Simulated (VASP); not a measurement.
PbF$_{2}$ (fluorite): the cohesive energy from VASP (plane waves, PAW) at several levels of theory. Atoms are spin-polarised in a large box without symmetry, with the spin fixed by Hund's rule, and may not be in the lowest state of each functional; no zero-point energy is added. Spin-orbit coupling is left out, which shifts such energies by up to tenths of an eV for the heavy elements here.

```
level    cohesive energy (eV/atom)
-------  -------------------------
LDA                           4.91
PBE                           4.12
PBEsol                        4.35
RPBE                          3.80
revTPSS                       4.00
SCAN                          4.03
r2SCAN                        4.06
```

The cell of the LDA run:

```cif
data_F8Pb4
_chemical_formula_sum 'Pb4 F8'
_space_group_name_H-M_alt 'Fm-3m'
_space_group_IT_number 225
_space_group_name_Hall '-F 4 2 3'
_cell_length_a 5.81922
_cell_length_b 5.81922
_cell_length_c 5.81922
_cell_angle_alpha 90.000
_cell_angle_beta 90.000
_cell_angle_gamma 90.000
loop_
_atom_site_label
_atom_site_type_symbol
_atom_site_symmetry_multiplicity
_atom_site_Wyckoff_symbol
_atom_site_fract_x
_atom_site_fract_y
_atom_site_fract_z
_atom_site_occupancy
Pb1 Pb 4 a 0.00000 0.00000 0.00000 1
F1 F 8 c 0.25000 0.25000 0.25000 1
```
(The calculation used a cell of 3 atoms; values per cell refer to that cell.)

Only levels that ran to the end are used. Left out are those held back, those with too coarse a band path, GW runs whose mesh misses a band edge, hybrids' fits of cells that aren't cubic and levels without matching references; a question may draw on a part of the rest.
